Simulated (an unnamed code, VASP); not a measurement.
## BaThO3: VASP beside the unnamed code

Aim: how closely do two programs agree when they are given the same cell, functional and k mesh?

Main program and level: unnamed code; plane waves, with VASP 6.6.1 beside it; electric field gradients at LDA and electric field gradients at r2SCAN.

The database entry behind the starting cell is an old determination (1934), so it need not match the best structure at ambient conditions.

### Step 1. Starting point

It takes space group Pm-3m (No. 221, cubic). Conventional cell: a = 4.480 Å, b = 4.480 Å, c = 4.480 Å, α = 90.00°, β = 90.00°, γ = 90.00°. Th has 6 O at 2.24 Å nearest. Ba has 12 O at 3.17 Å nearest. O has 2 Th at 2.24 Å and 4 Ba at 3.17 Å nearest. Farther neighbours and most contacts between anions are not listed.

### Step 2. The unnamed code: electric field gradients, LDA

The unnamed code runs on its default PAW (the set named soft_2) files.

Field gradients test the density near the nuclei, where the PAW reconstruction matters most.

input.yaml

```yaml
crystal:
  lattice:
    - [4.48, 0.0, 0.0]
    - [0.0, 4.48, 0.0]
    - [0.0, 0.0, 4.48]
  atoms:
    - { symbol: Th, position: [0.5, 0.5, 0.5] }
    - { symbol: Ba, position: [0.0, 0.0, 0.0] }
    - { symbol: O, position: [0.5, 0.0, 0.5] }
    - { symbol: O, position: [0.0, 0.5, 0.5] }
    - { symbol: O, position: [0.5, 0.5, 0.0] }
hamiltonian:
  xc: lda
  pseudopotentials: { kind: paw }
kpoints:
  mp_grid: { grid: [6, 6, 6] }
scf:
  occupations: { method: fermi_dirac, width: 0.05 }
  n_extra_bands: 5
output:
  forces: true
  stress: true
  eigenvalues: true
  efg: {}
  write_density: true
  write_potential: true
  elf: true
  volumetric_format: npy
```

Launch:

```console
$ dft run input.yaml --threads 2 --pin off --max-ram 4608MiB --backend cpu --events-out ev --progress --plain --runs-dir out
```

Numbers of over 12 decimals in the logs are rounded to 6 here.

The log of the run:

```text
scf.n_extra_bands = 5 over 20 filled bands (N_el = 40.0): the run solves 25 bands
Ba, Th: output.efg is read without spin–orbit coupling, which moves field gradients at and beside such atoms by some per cent and up to a factor of two; PAW files take it under magnetization.noncollinear and magnetization.spin_orbit
Engine: dft, aarch64-unknown-linux-gnu
Pseudopotentials: kind: paw
Pseudopotential: Th, paw, valence charge 12, recommended cutoff 420 eV (normal), Th.paw
Pseudopotential: Ba, paw, valence charge 10, recommended cutoff 420 eV (normal), Ba.paw
Pseudopotential: O, paw, valence charge 6, recommended cutoff 420 eV (normal), O.paw
Functional definition: SPW92
  exchange = slater_x
  correlation = pw_c
Crystal: 5 atoms, lattice volume = 89.915 Å³
Basis set: ecut = 420 eV, 1791 PW (Γ)
Bands: 25, of which v1, the nominal top of the filled ones, is band 20 counted from 1 (19 counted from 0)
Symmetry: 48 space group operations
Space group: Pm-3m (ITA 221), of the structure as read, at distance tolerance 4.5e-5 Å
k-points: 20 of 216
Non-local potential: Th, projectors of the file, l = 0: 3, l = 1: 2, l = 2: 2, l = 3: 3
Non-local potential: Ba, projectors of the file, l = 0: 3, l = 1: 2, l = 2: 2, l = 3: 2
Non-local potential: O, projectors of the file, l = 0: 2, l = 1: 2, l = 2: 1
PAW form: soft (Blöchl's): semilocal exchange-correlation on the pseudo side does not see the compensation charge
PAW frozen core: Th, regenerated for the run's functional, and the local potential with it (the file was generated under x = pbe(κ = 0.804, μ = 0.219515), c = pbe(β = 0.066725))
PAW frozen core: Ba, regenerated for the run's functional, and the local potential with it (the file was generated under x = pbe(κ = 0.804, μ = 0.219515), c = pbe(β = 0.066725))
PAW frozen core: O, regenerated for the run's functional, and the local potential with it (the file was generated under x = pbe(κ = 0.804, μ = 0.219515), c = pbe(β = 0.066725))
PAW one-centre angular grid: Th, 590 points (default); XC on 64 Gauss nodes
PAW one-centre angular grid: Ba, 194 points (default); XC on 64 Gauss nodes
PAW one-centre angular grid: O, 110 points (default); XC on 64 Gauss nodes
Initial density: superposition of atomic densities (neutral atoms: chi_scale 0, normalization atom), corrected by the library's trained network
Initial wavefunctions: pseudopotential atomic-orbital guess
Functional: x = slater, c = lda
SCF iter   1: F=—  HF=-20326.740581 eV  |F-HF|=—  |Δ(HF+E_count)|=         —  Δρ=1.55e-2  dr2=2.15e-1  ethr=1.77e-3  ⟨swp⟩=7.4  Hψ=2811  notcnv=0
preconditioner: auto → Resta (q_TF=auto, 2.384 Å⁻¹)  ε∞=4.4  [insulator: Δε(μ)=2.622 eV  Ē_g=12.732 eV  σ=0.050 eV  W_gap=1.00  n_scr=18 (ndim 8)  ℏωp=23.5 eV  f_vac=0.001  D(μ)=0.00/eV (n_scr^D=0)  ε∞_Penn≈4.4]
SCF iter   2: F=—  HF=-20326.692229 eV  |F-HF|=—  |Δ(HF+E_count)|=   4.84e-2  Δρ=6.03e-3  dr2=1.79e-2  ethr=5.37e-4  ⟨swp⟩=2.8  Hψ=1028  notcnv=0  defer=19
SCF iter   3: F=—  HF=-20326.687856 eV  |F-HF|=—  |Δ(HF+E_count)|=   4.37e-3  Δρ=1.84e-3  dr2=2.68e-3  ethr=4.48e-5  ⟨swp⟩=2.1  Hψ=821  notcnv=0  defer=19
SCF iter   4: F=—  HF=-20326.686996 eV  |F-HF|=—  |Δ(HF+E_count)|=   8.60e-4  Δρ=3.96e-4  dr2=8.38e-5  ethr=6.71e-6  ⟨swp⟩=2.1  Hψ=692  notcnv=0  defer=19
SCF iter   5: F=—  HF=-20326.686980 eV  |F-HF|=—  |Δ(HF+E_count)|=   1.53e-5  Δρ=5.49e-5  dr2=4.39e-6  ethr=2.09e-7  ⟨swp⟩=2.0  Hψ=885  notcnv=0  defer=19
SCF iter   6: F=—  HF=-20326.686980 eV  |F-HF|=—  |Δ(HF+E_count)|=   5.66e-7  Δρ=1.93e-5  dr2=5.30e-7  ethr=1.10e-8  ⟨swp⟩=2.1  Hψ=623  notcnv=0  defer=19
SCF iter   7: F=-20326.686980 eV  HF=-20326.686980 eV  |F-HF|=7.77e-9  |Δ(HF+E_count)|=   8.56e-8  Δρ=2.85e-6  dr2=1.22e-8  ethr=2.50e-10  ⟨swp⟩=14.6  Hψ=4152  notcnv=0
SCF 1 converged in 7 iterations: F = -20326.686980 eV  dr2 = 1.22e-8
  greatest PAW one-centre occupation: 0.982 electrons in one spin orbital (limit 2), on the Th atom at site 0 (counted from 0), in its partial waves of l = 0
SCF converged after 7 iterations
Free energy (F): -20326.686980 eV
Harris-Foulkes:  -20326.686980 eV  (|F-HF|=7.77e-9)
Internal energy: -20326.686980 eV  (E = F + TS)
E sigma→0 (E₀):  -20326.686980 eV
Fermi energy:    11.417831 eV
--- Per-component energies (eV) ---
  E_band       = -27.801827
  E_kinetic    = 926.837265
  E_local      = -1755.623076  (includes V_loc(G=0)·N_el)
  E_nonlocal   = 373.139687
  E_hartree    = 613.000642
  E_xc         = -775.198735
  E_vxc        = -600.035611  (∫ρ·V_xc dr)
  E_paw        = -17189.455608  (= ΣΔE_a)
  E_vpaw       = -198.132552  (= ΣTr[D̂ρ^β])
  E_aug_tail   = 0.007449  (compensation charges beyond the density's cutoff)
  E_ewald      = -2520.208761
  E_core_change = 0.814159  (= ΣΔE_core)
  E_smearing   = -0.000000  (= −TS)
  E_closure    = 0.000000  (closes the sum)
  Σ components = -20326.686980   (vs F -20326.686980, Δ=0.00e0)
--- Forces (eV/Å), atoms counted from 1 ---
  atom   1  Th     0.00000000    -0.00000000    -0.00000000
  atom   2  Ba    -0.00000000    -0.00000000    -0.00000000
  atom   3  O     -0.00000000    -0.00000000     0.00000000
  atom   4  O      0.00000000    -0.00000000     0.00000000
  atom   5  O     -0.00000000    -0.00000000     0.00000000
  max |Σ_I F_I| component: 2.93e-29 eV/Å
--- Stress (GPa, compression-positive) ---
        2.523673       0.000000       0.000000
        0.000000       2.523673       0.000000
        0.000000       0.000000       2.523673
  P = ⅓ Tr σ = 2.5237 GPa (25.237 kbar)
--- PAW observables at the nuclei: V_zz in 10²¹ V/m², potentials from the cell's mean, atoms counted from 1 ---
  atom   1  Th V_zz =    -0.000000   η = 0.0000   by run symmetry: forbidden
            electrostatic potential = -20419.507475 V   contact ρ = none
  atom   2  Ba V_zz =    +0.000000   η = 0.0000   by run symmetry: forbidden
            electrostatic potential = -9626.355632 V   contact ρ = none
  atom   3  O  V_zz =    -5.646532   η = 0.0000   by run symmetry: allowed
            electrostatic potential = -628.575286 V   contact ρ = none
  atom   4  O  V_zz =    -5.646532   η = 0.0000   by run symmetry: allowed
            electrostatic potential = -628.575286 V   contact ρ = none
  atom   5  O  V_zz =    -5.646532   η = 0.0000   by run symmetry: allowed
            electrostatic potential = -628.575286 V   contact ρ = none
--- Band table (eV; the first three rows and the last of 20) ---
  k-point 0: bands = [... 16 lower, 7.8000, 9.9424, 9.9424, 9.9424, 12.8267, 12.8267, 12.9323, 13.3182, ... 1 higher]
  k-point 1: bands = [... 16 lower, 7.7266, 9.2002, 9.8779, 9.8779, 13.1535, 13.1726, 13.4433, 13.5042, ... 1 higher]
  k-point 2: bands = [... 16 lower, 7.5542, 7.8622, 9.7703, 9.7703, 13.7966, 13.8493, 13.8980, 14.7482, ... 1 higher]
  k-point 19: bands = [... 16 lower, 6.9410, 8.7711, 8.7711, 8.7711, 13.7073, 13.7073, 13.7073, 14.7276, ... 1 higher]
```

Elapsed: 7 s, on 2 threads of Arm Neoverse N1, shared host; peak memory 0.49 GiB.

In the SCF lines HF is the Harris–Foulkes energy and dr2 the Hartree energy of the density residual, in eV; the loop may stop once dr2 is under the threshold and the program's other checks hold. Hψ counts applications of the Hamiltonian.

The run ends at a pressure of 2.52 GPa.

(Continued in part 2 of 2.)

[Lines on the potential files, build, host, timing and source positions are cut from VASP's logs without a mark.]

[Logs are printed without paths, hosts, clocks, repeated set-up lines and the standing remarks that a program may print on its own settings, such as how far it seeks lower states.]

[Hosts, paths, dates, database ids (printed as entryN), source tags and the programs' standing remarks are cut or masked in the printed files.]
